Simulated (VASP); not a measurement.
Level of theory: r2SCAN meta-GGA, VASP's PBE PAW potentials (set 64) (plane waves; VASP 6.6.1).

VASP input:

File POSCAR:
```
SnO
1
    3.3009959944     0.0000000000    -0.0000000000
   -1.6504979972     2.8587464518     0.0000000000
    0.0000000000     0.0000000000     3.2981306370
Sn O
1 1
Direct
  0.0000000000   0.0000000000   0.0000000000
  0.6666670000   0.3333330000   0.5000000000
```

### INCAR
```
! general
SYSTEM  = SnO
PREC    = Accurate
ENCUT   = 520   ! plane-wave cut-off (eV)
LREAL   = .FALSE.
LASPH   = .TRUE.   ! aspherical one-centre terms

! electronic loop
EDIFF   = 1E-6
NELM    = 100   ! most electronic steps
ALGO    = Normal
LMAXMIX = 4   ! l cut-off of mixed one-centre charges
LMIXTAU = .TRUE.

! smearing
ISMEAR  = 1   ! Methfessel-Paxton
SIGMA   = 0.1   ! width (eV)

! functional
METAGGA = R2SCAN

! ions
IBRION  = 2
NSW     = 60   ! most ionic steps
ISIF    = 3   ! ions, shape and volume
EDIFFG  = -0.01

! output
LWAVE   = .FALSE.
LCHARG  = .FALSE.
```

**KPOINTS**
```
Automatic mesh
0
Gamma
11 11 11
0 0 0
```

POTCAR, in this order: Sn_d O (PBE.64 set). Program: vasp_std.

The run wrote:

File OSZICAR:
```
       N       E                     dE             d eps       ncg     rms          rms(c)
DAV:   1     0.126835174430E+03    0.12684E+03   -0.10874E+04  2774   0.221E+03
DAV:   2    -0.244134800785E+02   -0.15125E+03   -0.14659E+03  3042   0.465E+02
DAV:   3    -0.380930644822E+02   -0.13680E+02   -0.13589E+02  3138   0.123E+02
DAV:   4    -0.383957638131E+02   -0.30270E+00   -0.30259E+00  2936   0.202E+01
DAV:   5    -0.384057064710E+02   -0.99427E-02   -0.99426E-02  3420   0.354E+00    0.746E+00
DAV:   6    -0.318444170695E+02    0.65613E+01   -0.77101E+00  3872   0.519E+01    0.302E+00
DAV:   7    -0.318864409641E+02   -0.42024E-01   -0.10608E+00  2742   0.106E+01    0.143E+00
DAV:   8    -0.327219515146E+02   -0.83551E+00   -0.50869E-01  2718   0.723E+00    0.379E-01
DAV:   9    -0.320110890046E+02    0.71086E+00   -0.34638E-01  2724   0.574E+00    0.153E-01
DAV:  10    -0.320656632771E+02   -0.54574E-01   -0.30551E-02  2730   0.165E+00    0.949E-02
DAV:  11    -0.320670888680E+02   -0.14256E-02   -0.66662E-04  3068   0.249E-01    0.704E-02
DAV:  12    -0.320691776747E+02   -0.20888E-02   -0.35439E-03  2700   0.607E-01    0.440E-02
DAV:  13    -0.320697237931E+02   -0.54612E-03   -0.21941E-04  2992   0.154E-01    0.157E-02
DAV:  14    -0.320698658512E+02   -0.14206E-03   -0.56495E-05  2760   0.768E-02    0.726E-03
DAV:  15    -0.320698379380E+02    0.27913E-04   -0.17339E-05  2730   0.438E-02    0.442E-03
DAV:  16    -0.320698774950E+02   -0.39557E-04   -0.24486E-05  2706   0.511E-02    0.114E-03
DAV:  17    -0.320698739654E+02    0.35296E-05   -0.49633E-07  1914   0.784E-03    0.107E-03
DAV:  18    -0.320698746899E+02   -0.72450E-06   -0.11263E-07  1398   0.406E-03
   1 F= -.32069875E+02 E0= -.32069844E+02  d E =-.320699E+02
       N       E                     dE             d eps       ncg     rms          rms(c)
DAV:   1    -0.320802419610E+02   -0.10368E-01   -0.21557E-01  3264   0.863E+00    0.652E-01
DAV:   2    -0.320718821764E+02    0.83598E-02   -0.33423E-02  2748   0.219E+00    0.237E-01
DAV:   3    -0.320705371448E+02    0.13450E-02   -0.45267E-03  3484   0.111E+00    0.123E-01
DAV:   4    -0.320700941634E+02    0.44298E-03   -0.15333E-03  4018   0.723E-01    0.209E-02
DAV:   5    -0.320701195146E+02   -0.25351E-04   -0.20634E-04  2694   0.159E-01    0.902E-03
DAV:   6    -0.320701360323E+02   -0.16518E-04   -0.70746E-05  2754   0.793E-02    0.685E-03
DAV:   7    -0.320701380191E+02   -0.19868E-05   -0.26861E-06  2718   0.193E-02    0.602E-03
DAV:   8    -0.320701452732E+02   -0.72542E-05   -0.16264E-05  2724   0.371E-02    0.279E-03
DAV:   9    -0.320701426872E+02    0.25860E-05   -0.34978E-06  2686   0.185E-02    0.637E-04
DAV:  10    -0.320701445839E+02   -0.18967E-05   -0.10779E-07  1368   0.454E-03    0.306E-04
DAV:  11    -0.320701434933E+02    0.10906E-05   -0.40727E-08  1344   0.207E-03    0.180E-04
DAV:  12    -0.320701440522E+02   -0.55889E-06   -0.17631E-08  1344   0.158E-03
   2 F= -.32070144E+02 E0= -.32070122E+02  d E =-.269362E-03
       N       E                     dE             d eps       ncg     rms          rms(c)
DAV:   1    -0.320705580710E+02   -0.41458E-03   -0.83752E-03  3264   0.168E+00    0.131E-01
DAV:   2    -0.320702343677E+02    0.32370E-03   -0.13740E-03  2742   0.435E-01    0.482E-02
DAV:   3    -0.320701802641E+02    0.54104E-04   -0.19049E-04  3514   0.223E-01    0.246E-02
DAV:   4    -0.320701548779E+02    0.25386E-04   -0.62082E-05  4012   0.151E-01    0.497E-03
DAV:   5    -0.320701625297E+02   -0.76518E-05   -0.68770E-06  2700   0.294E-02    0.223E-03
DAV:   6    -0.320701596364E+02    0.28933E-05   -0.19792E-06  2300   0.155E-02    0.129E-03
DAV:   7    -0.320701602211E+02   -0.58473E-06   -0.13931E-07  1344   0.542E-03
   3 F= -.32070160E+02 E0= -.32070137E+02  d E =-.285531E-03
       N       E                     dE             d eps       ncg     rms          rms(c)
DAV:   1    -0.320710528867E+02   -0.89325E-03   -0.27316E-02  2940   0.199E+00    0.168E-01
DAV:   2    -0.320704607405E+02    0.59215E-03   -0.16844E-03  3170   0.506E-01    0.880E-02
DAV:   3    -0.320703395240E+02    0.12122E-03   -0.24377E-04  3360   0.292E-01    0.467E-02
DAV:   4    -0.320702947945E+02    0.44730E-04   -0.12040E-04  3954   0.208E-01    0.770E-03
DAV:   5    -0.320702652853E+02    0.29509E-04   -0.59535E-05  2738   0.928E-02    0.326E-03
DAV:   6    -0.320702980470E+02   -0.32762E-04   -0.23093E-05  2688   0.412E-02    0.209E-03
DAV:   7    -0.320702972066E+02    0.84040E-06   -0.47400E-07  1806   0.929E-03
   4 F= -.32070297E+02 E0= -.32070286E+02  d E =-.136985E-03
       N       E                     dE             d eps       ncg     rms          rms(c)
DAV:   1    -0.320721311744E+02   -0.18331E-02   -0.65618E-02  2940   0.308E+00    0.255E-01
DAV:   2    -0.320707416756E+02    0.13895E-02   -0.38666E-03  3196   0.767E-01    0.136E-01
DAV:   3    -0.320704536784E+02    0.28800E-03   -0.56083E-04  3396   0.453E-01    0.695E-02
DAV:   4    -0.320703448237E+02    0.10885E-03   -0.28159E-04  3950   0.308E-01    0.117E-02
DAV:   5    -0.320702918951E+02    0.52929E-04   -0.14250E-04  2734   0.141E-01    0.414E-03
DAV:   6    -0.320703566686E+02   -0.64773E-04   -0.55966E-05  2694   0.632E-02    0.321E-03
DAV:   7    -0.320703558541E+02    0.81456E-06   -0.10616E-06  2162   0.138E-02
   5 F= -.32070356E+02 E0= -.32070352E+02  d E =-.195633E-03
```

OUTCAR:
```
------------------------ aborting loop because EDIFF is reached ----------------------------------------
  FORCE on cell =-STRESS in cart. coord.  units (eV):
  Direction    XX          YY          ZZ          XY          YZ          ZX
  --------------------------------------------------------------------------------------
  Total        0.0017634      0.0017634      0.0139048      0.0000000      0.0000000     -0.0000000
  in kB        0.0900088      0.0900088      0.7097326      0.0000000      0.0000000     -0.0000000
  external PRESSURE =       0.2965834 kB  Pullay stress =       0.0000000 kB
  volume of cell :       31.39
      direct lattice vectors                 reciprocal lattice vectors
     3.318380887  0.000000000 -0.000000000     0.301351784  0.173985530  0.000000000
    -1.659190444  2.873802211  0.000000000    -0.000000000  0.347971059 -0.000000000
    -0.000000000  0.000000000  3.291525693     0.000000000  0.000000000  0.303810480
 POSITION                                       TOTAL-FORCE (eV/Angst)
 -----------------------------------------------------------------------------------
      0.00000      0.00000     -0.00000         0.000000     -0.000000     -0.000000
      1.65919      0.95793      1.64576        -0.000000      0.000000      0.000000
 -----------------------------------------------------------------------------------
    total drift:                               -0.001991      0.001150      0.000000
  FREE ENERGIE OF THE ION-ELECTRON SYSTEM (eV)
  ---------------------------------------------------
  free  energy   TOTEN  =       -32.0703558541 eV

  energy  without entropy=      -32.0703442836  energy(sigma->0) =      -32.07035200

 reached required accuracy - stopping structural energy minimisation
```
(Selected blocks of OUTCAR.)

### CONTCAR
```
SnO
   1.00000000000000
     3.3183808870109539    0.0000000000000000   -0.0000000000000000
    -1.6591904435054770    2.8738022114380151    0.0000000000000000
    -0.0000000000000000    0.0000000000000000    3.2915256930303429
  Sn              O
     1     1
Direct
     0.0000000000000000    0.0000000000000000    0.0000000000000000
     0.6666669999999968    0.3333330000000032    0.5000000000000000
```

### OUTCAR
```
 val. band max:        8.0033134039   @ k =   0.0909  -0.0000   0.4545

 cond. band min:       8.1226629735   @ k =   0.2727   0.2727   0.4545


 Fermi energy:         8.1117088529

 k-point     1 :       0.0000    0.0000    0.0000
  band No.  band energies     occupation
      1     -14.4297      2.00000
      2     -14.3192      2.00000
      3     -14.3192      2.00000
      4     -14.1594      2.00000
      5     -14.1594      2.00000
      6     -11.7605      2.00000
      7       0.7968      2.00000
      8       3.9654      2.00000
      9       5.0829      2.00000
     10       5.0829      2.00000
     11      15.4003      0.00000
     12      15.4003      0.00000
     13      16.2858      0.00000
     14      16.3046      0.00000

 k-point     2 :       0.0909   -0.0000    0.0000
  band No.  band energies     occupation
      1     -14.4226      2.00000
      2     -14.3258      2.00000
      3     -14.3057      2.00000
      4     -14.1662      2.00000
      5     -14.1608      2.00000
      6     -11.7038      2.00000
      7       0.7082      2.00000
      8       4.0359      2.00000
      9       5.0040      2.00000
     10       5.1465      2.00000
     11      14.3080      0.00000
     12      15.3887      0.00000
     13      16.1966      0.00000
     14      16.6128      0.00000

 k-point     3 :       0.1818    0.0000    0.0000
  band No.  band energies     occupation
      1     -14.4077      2.00000
      2     -14.3395      2.00000
      3     -14.2694      2.00000
      4     -14.1846      2.00000
      5     -14.1646      2.00000
      6     -11.5479      2.00000
      7       0.4712      2.00000
      8       4.2292      2.00000
      9       4.7984      2.00000
     10       5.3231      2.00000
     11      12.5985      0.00000
     12      15.3316      0.00000
     13      15.9679      0.00000
     14      16.8894      0.00000

 k-point     4 :       0.2727   -0.0000    0.0000
  band No.  band energies     occupation
...
```

Unless said otherwise, spin-orbit coupling is left out, though it shifts the bands of the heavy elements here.

The structure was generated: SnO was put into the WC type (P-6m2), which need not be its known phase. This run relaxes it. Symmetry was kept, so distortions that lower it aren't found. The start is the result of an earlier pass.
